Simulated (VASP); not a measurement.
```
CELL_PARAMETERS angstrom
      1.35960    -2.35489     0.00000
      1.35960     2.35489     0.00000
      0.00000     0.00000     4.28559
ATOMIC_POSITIONS crystal
  Ru 0.33333 0.66667 0.25000
  Ru 0.66667 0.33333 0.75000
```

Level of theory: PBE GGA, VASP's PBE PAW potentials (set 64) (plane waves; VASP). Numerical set-up: 480 eV cut-off, 18×18×10 Γ-centred mesh, first-order Methfessel-Paxton smearing of 0.10 eV, potentials Ru_pv.

Each row applies one change to this cell, which was relaxed at other settings and keeps the small stress of the first row; at a fixed cut-off the stress holds a Pulay part, so it need not integrate to ΔE exactly. Stress is in GPa, positive when the cell is compressed.

| change | ΔE (meV/atom) | σxx | σyy | σzz | largest shear component, with its sign (GPa) | largest force (eV/Å) |
|---|---|---|---|---|---|---|
| none | 0.0 | 0.55 | 0.55 | 1.68 | 0.00 | 0.000 |
| uniaxial strain of +0.5 % along x with the ions relaxed | 0.3 | -2.20 | -0.34 | 0.74 | 0.00 | 0.004 |
| uniaxial strain of -0.5 % along x with the ions relaxed | 0.9 | 3.42 | 1.45 | 2.64 | 0.00 | 0.004 |
| uniaxial strain of +1.0 % along x with the ions relaxed | 1.8 | -4.82 | -1.22 | -0.16 | 0.00 | 0.001 |
| uniaxial strain of -1.0 % along x with the ions relaxed | … | … | … | … | … | … |
| uniaxial strain of +1.5 % along x with the ions relaxed | 4.3 | -7.32 | -2.08 | -1.02 | 0.00 | 0.001 |
| uniaxial strain of -1.5 % along x with the ions relaxed | 6.4 | 9.57 | 3.38 | 4.62 | 0.00 | 0.001 |
| uniaxial strain of +2.0 % along x with the ions relaxed | 7.9 | -9.73 | -2.92 | -1.84 | 0.00 | 0.002 |
| uniaxial strain of -2.0 % along x with the ions relaxed | 11.2 | 12.90 | 4.38 | 5.62 | 0.00 | 0.001 |
| uniaxial strain of +2.5 % along x with the ions relaxed | 12.5 | -12.02 | -3.74 | -2.64 | 0.00 | 0.001 |
| uniaxial strain of -2.5 % along x with the ions relaxed | … | … | … | … | … | … |
| uniaxial strain of +3.0 % along x with the ions relaxed | 18.1 | -14.20 | -4.54 | -3.42 | 0.00 | 0.001 |
| uniaxial strain of -3.0 % along x with the ions relaxed | 25.3 | 20.14 | 6.47 | 7.60 | 0.00 | 0.000 |

Task: Some entries are withheld; supply them.

Result: 
- uniaxial strain of -2.5 % along x with the ions relaxed, ΔE (meV/atom): 17.5
- uniaxial strain of -2.5 % along x with the ions relaxed, σxx: 16.42
- uniaxial strain of -2.5 % along x with the ions relaxed, σyy: 5.41
- uniaxial strain of -2.5 % along x with the ions relaxed, σzz: 6.61
- uniaxial strain of -2.5 % along x with the ions relaxed, largest shear component, with its sign (GPa): 0.00
- uniaxial strain of -2.5 % along x with the ions relaxed, largest force (eV/Å): 0.000
- uniaxial strain of -1.0 % along x with the ions relaxed, ΔE (meV/atom): 3.0
- uniaxial strain of -1.0 % along x with the ions relaxed, σxx: 6.41
- uniaxial strain of -1.0 % along x with the ions relaxed, σyy: 2.41
- uniaxial strain of -1.0 % along x with the ions relaxed, σzz: 3.62
- uniaxial strain of -1.0 % along x with the ions relaxed, largest shear component, with its sign (GPa): 0.00
- uniaxial strain of -1.0 % along x with the ions relaxed, largest force (eV/Å): 0.001

Failed runs are left out, and for metals the shear rows, which the mesh's noise covers.

The compound is Ru in the hcp structure.
